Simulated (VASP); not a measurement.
OSZICAR of a VASP run on Rh:

File OSZICAR:
```
       N       E                     dE             d eps       ncg     rms          rms(c)
DAV:   1    -0.652278493423E+02   -0.65228E+02   -0.27324E-02 25390   0.101E+00    0.838E-01
DAV:   2    -0.672981173307E+02   -0.20703E+01   -0.63770E+00 24499   0.173E+01    0.158E+01
DAV:   3    -0.652293621581E+02    0.20688E+01   -0.70353E+00 24305   0.978E+00    0.115E+00
DAV:   4    -0.652228449689E+02    0.65172E-02   -0.80367E-02 19241   0.186E+00    0.513E-01
DAV:   5    -0.652210072911E+02    0.18377E-02   -0.98610E-03 19386   0.758E-01    0.109E-01
DAV:   6    -0.652209705557E+02    0.36735E-04   -0.70726E-04 19233   0.223E-01    0.736E-02
DAV:   7    -0.652209584361E+02    0.12120E-04   -0.14286E-04 19141   0.110E-01    0.595E-02
DAV:   8    -0.652209509545E+02    0.74816E-05   -0.66852E-05 19297   0.776E-02    0.471E-02
DAV:   9    -0.652209373080E+02    0.13647E-04   -0.49590E-05 19434   0.561E-02    0.977E-03
DAV:  10    -0.652209371279E+02    0.18009E-06   -0.34746E-06 10829   0.135E-02
   1 F= -.65220937E+02 E0= -.65218210E+02  d E =-.818187E-02
```

### Question
Which electronic solver shows in the log?

### Answer
It is blocked Davidson (ALGO = Normal, or the opening steps of other solvers). The INCAR had ALGO = Normal.

### Question
Can the final energy be trusted as converged?

### Answer
The run converged. It stopped with EDIFF = 1E-6, NELM = 100 (PBE GGA, plane waves, VASP's PBE PAW potentials (set 64)).

The cell is a supercell of nine (111) planes, built from Rh (fcc) with a slip along <112> between two neighbouring planes and not relaxed, so its energy isn't that of perfect fcc Rh.
